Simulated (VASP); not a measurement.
# TaN: Cu into a neighbouring Ta vacancy

Aim: the barrier for one hop in TaN: Cu into a neighbouring Ta vacancy. The start is a cell from a database of measured crystal structures.

Main program and level: VASP 6.6.1; PBEsol; plane waves and PAW (Ta, N), in the first sound run; inputs show where later runs differ.

## Step 1: The host crystal

The structure is hexagonal, space group P-6m2 (No. 187). Conventional cell: a = 2.938 Å, b = 2.938 Å, c = 2.883 Å, α = 90.00°, β = 90.00°, γ = 120.00°. Nearest to Ta lie 6 N at 2.23 Å. N has 6 Ta at 2.23 Å nearest. Farther neighbours and most contacts between anions are not listed.

As a file:

```xyz
2
Lattice="2.9380 0.0000 0.0000 -1.4690 2.5444 0.0000 0.0000 0.0000 2.8830" Properties=species:S:1:pos:R:3 pbc="T T T"
Ta    0.0000    0.0000    1.4415
N     1.4690    0.8481    0.0000
```

## Step 2: Relax the host

First cell and atoms are relaxed at a raised cutoff, so that later runs start from this functional's own cell.

Contents of INCAR:

```
SYSTEM = TaN
PREC = Accurate
ENCUT = 520
EDIFF = 1E-06
NELM = 120
ISMEAR = 0
SIGMA = 0.1
LREAL = .FALSE.
ALGO = Normal
GGA = PS
NBANDS = 11
LASPH = .TRUE.
LORBIT = 11
LWAVE = .FALSE.
LCHARG = .FALSE.
KPAR = 6
IBRION = 2
NSW = 40
ISIF = 3
EDIFFG = -0.02
POTIM = 0.4
```

Contents of POSCAR:

```
TaN
1.0
    2.9380000000      0.0000000000      0.0000000000
   -1.4690000000      2.5443826363      0.0000000000
    0.0000000000      0.0000000000      2.8830000000
Ta N
1 1
Direct
    0.0000000000      0.0000000000      0.5000000000
    0.6666666667      0.3333333333      0.0000000000
```

Contents of KPOINTS:

```
Automatic mesh
0
Gamma
7 7 7
0 0 0
```

PAW data sets: Ta and N (PBE family, release 64).

Command:

```console
mpirun -np 6 vasp_std
```

Log:

```text
[banner, memory and clock lines left out]
running    6 mpi-ranks, on    1 nodes
 distrk:  each k-point on    1 cores,    6 groups
 distr:  one band on    1 cores,    1 groups

 POSCAR found type information on POSCAR TaN
 POSCAR found :  2 types and       2 ions
|                                                                             |
|           W    W    AA    RRRRR   N    N  II  N    N   GGGG   !!!           |
|           W    W   A  A   R    R  NN   N  II  NN   N  G    G  !!!           |
|           W    W  A    A  R    R  N N  N  II  N N  N  G       !!!           |
|           W WW W  AAAAAA  RRRRR   N  N N  II  N  N N  G  GGG   !            |
|           WW  WW  A    A  R   R   N   NN  II  N   NN  G    G                |
|           W    W  A    A  R    R  N    N  II  N    N   GGGG   !!!           |
|                                                                             |
|     For optimal performance we recommend to set                             |
|       NCORE = 2 up to number-of-cores-per-socket                            |
|     NCORE specifies how many cores store one orbital (NPAR=cpu/NCORE).      |
|     This setting can greatly improve the performance of VASP for DFT.       |
|     The default, NCORE=1 might be grossly inefficient on modern             |
|     multi-core architectures or massively parallel machines. Do your        |
|     Unfortunately you need to use the default for GW and RPA                |
|     calculations (for HF NCORE is supported but not extensively tested      |
|     yet).                                                                   |
|                                                                             |

|                                                                             |
|               ----> ADVICE to this user running VASP <----                  |
|                                                                             |
|     You enforced a specific xc type in the INCAR file but a different       |
|     [... a line on the potential file left out ...]
|     I HOPE YOU KNOW WHAT YOU ARE DOING!                                     |
|                                                                             |

 LDA part: xc-table for (Slater+PW92), standard interpolation
 POSCAR, INCAR and KPOINTS ok, starting setup
 FFT: planning ... GRIDC
 FFT: planning ... GRID_SOFT
 FFT: planning ... GRID
 WAVECAR not read
 entering main loop
       N       E                     dE             d eps       ncg     rms          rms(c)
DAV:   1     0.170234914912E+02    0.17023E+02   -0.52147E+03   712   0.829E+02
DAV:   2    -0.248108257650E+02   -0.41834E+02   -0.40281E+02   898   0.168E+02
DAV:   3    -0.262789699440E+02   -0.14681E+01   -0.14561E+01   825   0.315E+01
DAV:   4    -0.262841131604E+02   -0.51432E-02   -0.51427E-02   852   0.192E+00
DAV:   5    -0.262841328948E+02   -0.19734E-04   -0.19734E-04   826   0.985E-02    0.240E+01
DAV:   6    -0.241055157696E+02    0.21786E+01   -0.11358E+01   790   0.203E+01    0.107E+01
DAV:   7    -0.239632632598E+02    0.14225E+00   -0.52826E-01   833   0.643E+00    0.693E+00
DAV:   8    -0.239018111602E+02    0.61452E-01   -0.12126E-01   884   0.263E+00    0.108E+00
DAV:   9    -0.239003731882E+02    0.14380E-02   -0.59008E-03   841   0.561E-01    0.122E-01
DAV:  10    -0.239001355357E+02    0.23765E-03   -0.29525E-04   929   0.124E-01    0.552E-02
DAV:  11    -0.239001295549E+02    0.59809E-05   -0.32062E-05   856   0.394E-02    0.670E-03
DAV:  12    -0.239001292199E+02    0.33494E-06   -0.13122E-06   625   0.106E-02
   1 F= -.23900129E+02 E0= -.23900078E+02  d E =-.239001E+02
 curvature:   0.00 expect dE= 0.000E+00 dE for cont linesearch  0.000E+00
 trial: gam= 0.00000 g(F)=  0.957E-49 g(S)=  0.283E-01 ort = 0.000E+00 (trialstep = 0.100E+01)
 search vector abs. value=  0.283E-01
 bond charge predicted
       N       E                     dE             d eps       ncg     rms          rms(c)
DAV:   1    -0.239212042645E+02   -0.21075E-01   -0.10427E+00   728   0.854E+00    0.247E+00
DAV:   2    -0.238904404177E+02    0.30764E-01   -0.15203E-01   823   0.262E+00    0.158E+00
DAV:   3    -0.238876482229E+02    0.27922E-02   -0.10355E-02   860   0.885E-01    0.812E-01
DAV:   4    -0.238866350966E+02    0.10131E-02   -0.14647E-03   898   0.269E-01    0.592E-02
DAV:   5    -0.238866156712E+02    0.19425E-04   -0.10523E-04   824   0.730E-02    0.323E-02
DAV:   6    -0.238866164410E+02   -0.76978E-06   -0.10175E-05   912   0.263E-02    0.603E-03
DAV:   7    -0.238866156368E+02    0.80416E-06   -0.90018E-07   547   0.671E-03
   2 F= -.23886616E+02 E0= -.23886587E+02  d E =0.135136E-01
 trial-energy change:    0.013514  1 .order    0.014162   -0.028306    0.056631
 step:   0.3436(harm=  0.3333)  dis= 0.00000  next Energy=   -23.905019 (dE=-0.489E-02)
 bond charge predicted
       N       E                     dE             d eps       ncg     rms          rms(c)
DAV:   1    -0.239201293591E+02   -0.33513E-01   -0.44358E-01   722   0.548E+00    0.165E+00
DAV:   2    -0.239068527429E+02    0.13277E-01   -0.70754E-02   850   0.175E+00    0.104E+00
DAV:   3    -0.239055460197E+02    0.13067E-02   -0.50638E-03   887   0.596E-01    0.543E-01
DAV:   4    -0.239050908813E+02    0.45514E-03   -0.63520E-04   886   0.177E-01    0.386E-02
DAV:   5    -0.239050804340E+02    0.10447E-04   -0.43471E-05   806   0.457E-02    0.206E-02
DAV:   6    -0.239050790562E+02    0.13779E-05   -0.42852E-06   871   0.170E-02    0.459E-03
DAV:   7    -0.239050791829E+02   -0.12678E-06   -0.41259E-07   517   0.446E-03
   3 F= -.23905079E+02 E0= -.23905037E+02  d E =-.494996E-02
 curvature:  -0.17 expect dE=-0.517E-05 dE for cont linesearch -0.177E-06
 trial: gam=-0.00504 g(F)=  0.295E-47 g(S)=  0.310E-04 ort = 0.174E-03 (trialstep = 0.869E+00)
 search vector abs. value=  0.300E-04
 reached required accuracy - stopping structural energy minimisation
```

Run time: 13 s. Hardware: 6 MPI ranks of AMD EPYC 7R43, shared host; peak memory 0.7 GiB; 74 s of CPU time.

The logs omit lines about the potential files and the build; timing stands in the text.

Parts of OUTCAR (step 2):

```text
ion  position               nearest neighbor table
   1  0.000  0.000  0.500-   2 2.23   2 2.23   2 2.23   2 2.23   2 2.23   2 2.23
   2  0.667  0.333  0.000-   1 2.23   1 2.23   1 2.23   1 2.23   1 2.23   1 2.23

  LATTYP: Found a hexagonal cell.
 ALAT       =     2.9380000000
 C/A-ratio  =     0.9812797822

 Subroutine GETGRP returns: Found 12 space group operations
 (whereof 12 operations were pure point group operations)

The static configuration has the point symmetry D_3h.

 Found     32 irreducible k-points:

   k-points           NKPTS =     32   k-points in BZ     NKDIM =     32   number of bands    NBANDS=     11

   dimension x,y,z NGX =    24 NGY =   24 NGZ =   24
   dimension x,y,z NGXF=    48 NGYF=   48 NGZF=   48

   ENCUT  =  520.0 eV  38.22 Ry    6.18 a.u.   5.46  5.46  5.36*2*pi/ulx,y,z

   NELECT =      10.0000    total number of electrons

 k-points in reciprocal lattice and weights: Automatic mesh
   0.00000000  0.00000000  0.00000000       0.003
   0.14285714  0.00000000  0.00000000       0.017
   0.28571429  0.00000000  0.00000000       0.017
   0.42857143 -0.00000000  0.00000000       0.017
   0.14285714  0.14285714  0.00000000       0.017
   0.28571429  0.14285714  0.00000000       0.035
   0.42857143  0.14285714  0.00000000       0.017
   0.28571429  0.28571429  0.00000000       0.017
   0.00000000  0.00000000  0.14285714       0.006
[...]
0.42857143  0.14285714  0.42857143       0.035
   0.28571429  0.28571429  0.42857143       0.035

 average (electrostatic) potential at core
       1 -33.1662       2 -61.3563

 E-fermi :   8.5906

 k-point     1 :       0.0000    0.0000    0.0000
  band No.  band energies     occupation
      1      -9.3449      2.00000
      2       3.8670      2.00000
      3       3.8670      2.00000
      4       4.2001      2.00000
      5       5.5647      2.00000
      6      10.8088      0.00000
      7      12.1596      0.00000
      8      12.1596      0.00000
      9      12.5466      0.00000
     10      12.5466      0.00000
    ...

 k-point     2 :       0.1429    0.0000    0.0000
  band No.  band energies     occupation
      1      -8.9608      2.00000
      2       2.7972      2.00000
      3       4.1769      2.00000
      4       4.7288      2.00000
      5       5.0001      2.00000
      6      11.3276      0.00000
      7      12.2207      0.00000
      8      12.2441      0.00000
      9      12.3364      0.00000
     10      13.0448      0.00000
    ...

 k-point     3 :       0.2857    0.0000    0.0000
  band No.  band energies     occupation
      1      -8.0418      2.00000
      2       1.1972      2.00000
      3       3.9875      2.00000
      4       4.8149      2.00000
      5       5.3850      2.00000
      6      10.7541      0.00000
      7      11.8985      0.00000
      8      12.7684      0.00000
      9      13.6622      0.00000
     10      14.3791      0.00000
    ...

  Total       -0.0214889     -0.0214889      0.0261531      0.0000000      0.0000000     -0.0000000
  in kB       -1.6199104     -1.6199104      1.9715102      0.0000000      0.0000000     -0.0000000
  external PRESSURE =      -0.4227702 kB  Pullay stress =       0.0000000 kB

  energy-cutoff  :      520.00
  volume of cell :       21.25
      direct lattice vectors                 reciprocal lattice vectors
     2.924963771  0.000000000  0.000000000     0.341884576  0.197387152 -0.000000000
    -1.462481885  2.533092931  0.000000000     0.000000000  0.394774305 -0.000000000
     0.000000000  0.000000000  2.868552947     0.000000000 -0.000000000  0.348607824

 POSITION                                       TOTAL-FORCE (eV/Angst)
 -----------------------------------------------------------------------------------
      0.00000      0.00000      1.43428         0.000000     -0.000000      0.000000
      1.46248      0.84436      2.86855        -0.000000      0.000000      0.000000
 -----------------------------------------------------------------------------------
    total drift:                               -0.000000      0.000000      0.000000

  FREE ENERGIE OF THE ION-ELECTRON SYSTEM (eV)
  ---------------------------------------------------
  free  energy   TOTEN  =       -23.9050791829 eV

  energy  without entropy=      -23.9049938822  energy(sigma->0) =      -23.90503653

 reached required accuracy - stopping structural energy minimisation

 total charge
# of ion       s       p       d       tot
------------------------------------------
    1        0.582   1.002   3.683   5.267
    2        1.222   2.498   0.000   3.721
--------------------------------------------------
tot          1.804   3.500   3.683   8.987

[... 3 further parts left out ...]
```

CONTCAR:

```
TaN
   1.00000000000000
     2.9249637709592959    0.0000000000000000    0.0000000000000000
    -1.4624818854796480    2.5330929307814465    0.0000000000000000
     0.0000000000000000    0.0000000000000000    2.8685529467487694
  Ta              N
     1     1
Direct
     0.0000000000000000    0.0000000000000000    0.5000000000000000
     0.6666666667000030    0.3333333332999970    1.0000000000000000
```

The k-mesh is coarse for a metal. The PAW data sets were made with PBE, which is usual practice but a small mismatch for other functionals. The data set Ta keeps the semicore shell frozen, which is cheaper and a little less accurate. The run keeps the 12 symmetry operations of its start, so it cannot find a distortion of lower symmetry.

The steps of the relaxation:

```tsv
step	energy less that of the first step (eV)	largest force (eV/Å)	pressure (GPa)	volume (Å³)
1	0.0000	0.0000	-5.19	21.55
2	0.0135	0.0000	10.78	20.69
3	-0.0050	0.0000	-0.04	21.25
```

```tsv
conventional cell, symmetrised	before	after	change
a (Å)	2.938	2.925	-0.4 %
b (Å)	2.938	2.925	-0.4 %
c (Å)	2.883	2.869	-0.5 %
volume (Å³/atom)	10.78	10.63	-1.4 %
```

The relaxed structure:

```cif
data_structure
_symmetry_space_group_name_H-M 'P 1'
_symmetry_Int_Tables_number 1
_cell_length_a 2.9250
_cell_length_b 2.9250
_cell_length_c 2.8686
_cell_angle_alpha 90.000
_cell_angle_beta 90.000
_cell_angle_gamma 120.000
_cell_volume 21.25
loop_
_atom_site_label
_atom_site_type_symbol
_atom_site_fract_x
_atom_site_fract_y
_atom_site_fract_z
_atom_site_occupancy
Ta1 Ta 0.00000 0.00000 0.50000 1
N2 N 0.66667 0.33333 0.00000 1
```

Numbers from this step:

```yaml
electronic_cycles: 26
electrons: 10
free_energy_toten: -23.91 eV
fermi_energy: 8.591 eV
metallic: yes
```

The run ended after 3 ionic steps, 0.005 eV below its first step, once forces and stress met EDIFFG = -0.02.

## Step 3: Relax the start

This step: PBEsol, no spin polarisation; plane waves and PAW (Cu, Ta, N) (VASP 6.6.1).

System of this step: Ta25CuN27. The cell holds 53 atoms: 1 Cu, 25 Ta and 27 N. Its edges and angles: a = 8.775 Å, b = 8.775 Å, c = 8.606 Å, α = 90.0°, β = 90.0°, γ = 120.0°. It derives from TaN. Nearest the centre at fractional (0.000, 0.000, 0.333): Cu1 at 1.44 Å, N28 at 1.68 Å, N52 at 1.70 Å, N46 at 1.70 Å, Ta9 at 3.21 Å, Ta13 at 3.23 Å, Ta24 at 3.24 Å, Ta19 at 3.25 Å.

A path needs two true minima; the start is relaxed with symmetry off.

Contents of INCAR:

```
SYSTEM = Ta25CuN27
PREC = Normal
ENCUT = 400
EDIFF = 1E-05
NELM = 120
ISMEAR = 1
SIGMA = 0.15
LREAL = Auto
ALGO = Fast
GGA = PS
NBANDS = 174
LASPH = .TRUE.
LORBIT = 11
LWAVE = .FALSE.
LCHARG = .FALSE.
KPAR = 6
IBRION = 2
NSW = 60
ISIF = 2
EDIFFG = -0.05
POTIM = 0.4
MAXMIX = 40
ISYM = 0
```

Contents of POSCAR:

```
Ta25CuN27
1.0
    8.7748913130      0.0000000000      0.0000000000
   -4.3874456565      7.5992787924      0.0000000000
    0.0000000000      0.0000000000      8.6056588401
Cu Ta N
1 25 27
Direct
    0.0018688451      0.0021623582      0.5007679530
   -0.0017788249      0.0023827416      0.8343707311
   -0.0004591385      0.3348627366      0.1675139520
    0.0007077970      0.3334081358      0.5012705895
   -0.0018929242      0.3329045822      0.8322128629
    0.0014171794      0.6667712085      0.1659869820
   -0.0021205926      0.6659897808      0.5000189229
    0.0010747146      0.6700724210      0.8356730131
    0.3246681894     -0.0049715593      0.1662604872
    0.3326521999      0.0005622718      0.5005050675
    0.3366970519     -0.0029266482      0.8324557596
    0.3388402864      0.3350353448      0.1682076606
    0.3299930685      0.3289958818      0.5003891968
    0.3319667114      0.3301031529      0.8317454789
    0.3319259169      0.6641802423      0.1664382822
    0.3335977896      0.6667603236      0.4988233518
    0.3358593214      0.6690120655      0.8340790015
    0.6657645231      0.0019255835      0.1655012939
    0.6672600960     -0.0028207609      0.5021252695
    0.6649776909     -0.0032864932      0.8326038146
    0.6671489483      0.3340512734      0.1643840103
    0.6644053444      0.3338586056      0.4989152495
    0.6682029009      0.3353322586      0.8295014655
    0.6688580064      0.6698897277      0.1659751988
    0.6658085218      0.6686464436      0.5005890229
    0.6682543164      0.6657581181      0.8298895103
    0.2213848106      0.1099377678      0.0018018930
    0.2205174982      0.1068189953      0.3305557120
    0.2251310937      0.1129001362      0.6651787077
    0.2228061684      0.4456171177      0.0010885961
    0.2245568933      0.4451194706      0.3331129473
    0.2230215149      0.4472229786      0.6614355640
    0.2219496201      0.7778646284     -0.0033125853
    0.2221237511      0.7760637177      0.3353377000
    0.2228165172      0.7795388745      0.6694993228
    0.5552759664      0.1088063631     -0.0035193555
    0.5594054712      0.1108182091      0.3317330724
    0.5556324698      0.1106073493      0.6686470898
    0.5556509790      0.4444806309     -0.0016607205
    0.5552653295      0.4417234843      0.3348808951
    0.5570226042      0.4404317319      0.6609350213
    0.5603143798      0.7844834084     -0.0023262016
    0.5534799643      0.7793278431      0.3313794525
    0.5539441141      0.7768615923      0.6679030673
    0.8883307814      0.1118424511     -0.0004102725
    0.8865428248      0.1102693832      0.3311245549
    0.8874248264      0.1081532877      0.6641267232
    0.8921396548      0.4443044726     -0.0001252711
    0.8895009865      0.4433368209      0.3328022052
    0.8902295359      0.4451877145      0.6639724006
    0.8900113070      0.7762238542     -0.0024543826
    0.8863225744      0.7767499294      0.3371152640
    0.8864202178      0.7781990701      0.6616982514
```

Contents of KPOINTS:

```
Automatic mesh
0
Gamma
3 3 2
0 0 0
```

PAW data sets: Cu, Ta and N (PBE family, release 64).

Command:

```console
mpirun -np 6 vasp_std
```

Log:

```text
[banner, memory and clock lines left out]
running    6 mpi-ranks, on    1 nodes
[...]
[... a notice as in an earlier step ...]

 [... a notice as in an earlier step ...]

 LDA part: xc-table for (Slater+PW92), standard interpolation
 POSCAR, INCAR and KPOINTS ok, starting setup
[...]
entering main loop
       N       E                     dE             d eps       ncg     rms          rms(c)
DAV:   1     0.137122567968E+04    0.13712E+04   -0.10672E+05  3480   0.120E+03
DAV:   2    -0.458435662923E+03   -0.18297E+04   -0.17117E+04  4076   0.299E+02
DAV:   3    -0.671832161529E+03   -0.21340E+03   -0.20493E+03  4630   0.104E+02
DAV:   4    -0.684351801301E+03   -0.12520E+02   -0.12286E+02  5512   0.294E+01
[...]
RMM:  21    -0.613858523297E+03   -0.70061E-04   -0.78629E-04  3897   0.506E-02    0.355E-02
RMM:  22    -0.613858539396E+03   -0.16099E-04   -0.32275E-04  3297   0.286E-02    0.702E-03
RMM:  23    -0.613858546651E+03   -0.72547E-05   -0.44948E-05  2521   0.142E-02
   1 F= -.61385855E+03 E0= -.61384845E+03  d E =-.613859E+03
[... from here on, the cycles between the ionic steps are left out ...]
   2 F= -.61540825E+03 E0= -.61539611E+03  d E =-.154970E+01
   3 F= -.61545644E+03 E0= -.61544533E+03  d E =-.159789E+01
   4 F= -.61584025E+03 E0= -.61583249E+03  d E =-.383807E+00
   5 F= -.61587264E+03 E0= -.61586619E+03  d E =-.416202E+00
   6 F= -.61595508E+03 E0= -.61594901E+03  d E =-.824342E-01
   7 F= -.61595658E+03 E0= -.61595054E+03  d E =-.839391E-01
   8 F= -.61601191E+03 E0= -.61600568E+03  d E =-.553322E-01
   9 F= -.61603966E+03 E0= -.61603253E+03  d E =-.830833E-01
  10 F= -.61607760E+03 E0= -.61606977E+03  d E =-.379308E-01
  11 F= -.61617828E+03 E0= -.61616799E+03  d E =-.138618E+00
  12 F= -.61629876E+03 E0= -.61628478E+03  d E =-.259091E+00
  13 F= -.61630554E+03 E0= -.61629098E+03  d E =-.265871E+00
  14 F= -.61634161E+03 E0= -.61632674E+03  d E =-.360719E-01
  15 F= -.61640988E+03 E0= -.61639546E+03  d E =-.104345E+00
  16 F= -.61639409E+03 E0= -.61638333E+03  d E =-.885546E-01
  17 F= -.61641992E+03 E0= -.61640725E+03  d E =-.114386E+00
  18 F= -.61647875E+03 E0= -.61646680E+03  d E =-.588241E-01
  19 F= -.61655349E+03 E0= -.61654460E+03  d E =-.133571E+00
[...]
hard stop encountered!  aborting job ...
[...]
|     The electronic self-consistency was not achieved in the given           |
[...]
soft stop encountered!  aborting job ...
  20 F= -.61657304E+03 E0= -.61656444E+03  d E =-.257979E-01
 deleting file STOPCAR
```

Elapsed: 59 min, on 6 MPI ranks; peak memory 4.3 GiB.

The stop cut the electronic loop of the last step short, so that step is set aside; the step before it may be unsound too where the loop had begun to diverge.

The run met its time limit with a largest force of 0.33 eV/Å at its last finished step, so it is continued.

(Continued in part 2 of 5.)

[Lines on the potential files, build, host, timing and source positions are cut from VASP's logs without a mark.]

[Logs are printed without paths, hosts, clocks, repeated set-up lines and the standing remarks that a program may print on its own settings, such as how far it seeks lower states.]

[Hosts, paths, dates, database ids (printed as entryN), source tags and the programs' standing remarks are cut or masked in the printed files.]

[Runs that stopped without an error message from VASP are left out.]
